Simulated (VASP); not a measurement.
VASP ran on this input.

**KPOINTS**
```
Automatic mesh
0
Monkhorst-Pack
7 6 3
0 0 0
```

INCAR:
```
SYSTEM = PtAl2
PREC = Accurate
ENCUT = 400
EDIFF = 1E-6
NELM = 100
ALGO = Normal
LREAL = .FALSE.
LASPH = .TRUE.
ISMEAR = 1
SIGMA = 0.1
GGA = PE
LMAXMIX = 6
LWAVE = .FALSE.
LCHARG = .FALSE.
ISIF = 2
```

**POSCAR**
```
PtAl2
1
    0.0000000000     2.9550000000     2.9550000000
    2.9550000000     0.0000000000     2.9550000000
    2.9550000000     2.9550000000     0.0000000000
Al Pt
2 1
Direct
  0.2500000000   0.2500000000   0.2500000000
  0.7500000000   0.7500000000   0.7500000000
  0.0000000000   0.0000000000   0.0000000000
```

POTCAR, in this order: Al Pt (PBE.64 set). Program: vasp_std.

Problem. What happens when VASP runs on this input?

Solution. There is a fault: the mesh has unequal divisions along equivalent axes and breaks the lattice's symmetry. The run ends without an error. Against the sound run, the energy per atom (σ→0) decreases by 0.015 eV/atom; the pressure drops by 0.23 GPa.

**standard output**
```
 POSCAR found type information on POSCAR AlPt
 POSCAR found :  2 types and       3 ions
 Reading from existing POTCAR
 Reading from existing POTCAR
 LDA part: xc-table for (Slater+PW92), standard interpolation

 -----------------------------------------------------------------------------
|                                                                             |
|           W    W    AA    RRRRR   N    N  II  N    N   GGGG   !!!           |
|           W    W   A  A   R    R  NN   N  II  NN   N  G    G  !!!           |
|           W    W  A    A  R    R  N N  N  II  N N  N  G       !!!           |
|           W WW W  AAAAAA  RRRRR   N  N N  II  N  N N  G  GGG   !            |
|           WW  WW  A    A  R   R   N   NN  II  N   NN  G    G                |
|           W    W  A    A  R    R  N    N  II  N    N   GGGG   !!!           |
|                                                                             |
|     Your reciprocal lattice and k-lattice belong to different lattice       |
|     classes:                                                                |
|                                                                             |
|        The reciprocal lattice is body-centered cubic,                       |
|        whereas your k-lattice is triclinic.                                 |
|                                                                             |
|     Results are often still useful ...                                      |
|                                                                             |
 -----------------------------------------------------------------------------

 POSCAR, INCAR and KPOINTS ok, starting setup
 WAVECAR not read
 entering main loop
       N       E                     dE             d eps       ncg     rms          rms(c)
DAV:   1     0.388180918057E+02    0.38818E+02   -0.57765E+03  1632   0.904E+02
DAV:   2    -0.153537222016E+02   -0.54172E+02   -0.48790E+02  1756   0.166E+02
DAV:   3    -0.168390638827E+02   -0.14853E+01   -0.14668E+01  1912   0.267E+01
DAV:   4    -0.168523600947E+02   -0.13296E-01   -0.13293E-01  1740   0.298E+00
DAV:   5    -0.168525562522E+02   -0.19616E-03   -0.19613E-03  1924   0.386E-01    0.861E+00
DAV:   6    -0.163910477694E+02    0.46151E+00   -0.24840E+00  1720   0.155E+01    0.221E+00
DAV:   7    -0.163119570223E+02    0.79091E-01   -0.19528E-01  1648   0.449E+00    0.167E+00
DAV:   8    -0.162817741650E+02    0.30183E-01   -0.32058E-02  1720   0.179E+00    0.252E-01
DAV:   9    -0.162818078728E+02   -0.33708E-04   -0.18114E-03  1784   0.416E-01    0.165E-01
DAV:  10    -0.162819596363E+02   -0.15176E-03   -0.33306E-04  1696   0.153E-01    0.179E-02
DAV:  11    -0.162819568585E+02    0.27778E-05   -0.18245E-05  1824   0.455E-02    0.815E-03
DAV:  12    -0.162819587843E+02   -0.19258E-05   -0.58530E-06  1648   0.185E-02    0.233E-03
DAV:  13    -0.162819587043E+02    0.79946E-07   -0.58973E-07  1052   0.805E-03
   1 F= -.16281959E+02 E0= -.16281613E+02  d E =-.103716E-02
```

File OUTCAR:
```
------------------------ aborting loop because EDIFF is reached ----------------------------------------
  FORCE on cell =-STRESS in cart. coord.  units (eV):
  Direction    XX          YY          ZZ          XY          YZ          ZX
  --------------------------------------------------------------------------------------
  Total        0.6914253      0.6914253      0.6914253      0.0000000      0.0000000      0.0000000
  in kB       21.4661111     21.4661111     21.4661111      0.0000000      0.0000000      0.0000000
  external PRESSURE =      21.4661111 kB  Pullay stress =       0.0000000 kB
  volume of cell :       51.61
      direct lattice vectors                 reciprocal lattice vectors
     0.000000000  2.955000000  2.955000000    -0.169204738  0.169204738  0.169204738
     2.955000000  0.000000000  2.955000000     0.169204738 -0.169204738  0.169204738
     2.955000000  2.955000000  0.000000000     0.169204738  0.169204738 -0.169204738
 POSITION                                       TOTAL-FORCE (eV/Angst)
 -----------------------------------------------------------------------------------
      1.47750      1.47750      1.47750        -0.000000     -0.000000     -0.000000
      4.43250      4.43250      4.43250         0.000000      0.000000      0.000000
      0.00000      0.00000      0.00000         0.000000      0.000000      0.000000
 -----------------------------------------------------------------------------------
    total drift:                               -0.000000     -0.000000      0.000000
  FREE ENERGIE OF THE ION-ELECTRON SYSTEM (eV)
  ---------------------------------------------------
  free  energy   TOTEN  =       -16.2819587043 eV

  energy  without entropy=      -16.2809215404  energy(sigma->0) =      -16.28161298
```
(Selected blocks of OUTCAR.)

To mend it, correct KPOINTS.
### KPOINTS
```
Automatic mesh
0
Gamma
7 7 7
0 0 0
```
The mended run (PBE GGA, plane waves, VASP's PBE PAW potentials (set 64)) converges, and its OSZICAR ends with
```
   1 F= -.16235897E+02 E0= -.16235682E+02  d E =-.643153E-03
```

The compound is PtAl2 in the fluorite structure. The cell was not relaxed at this level.
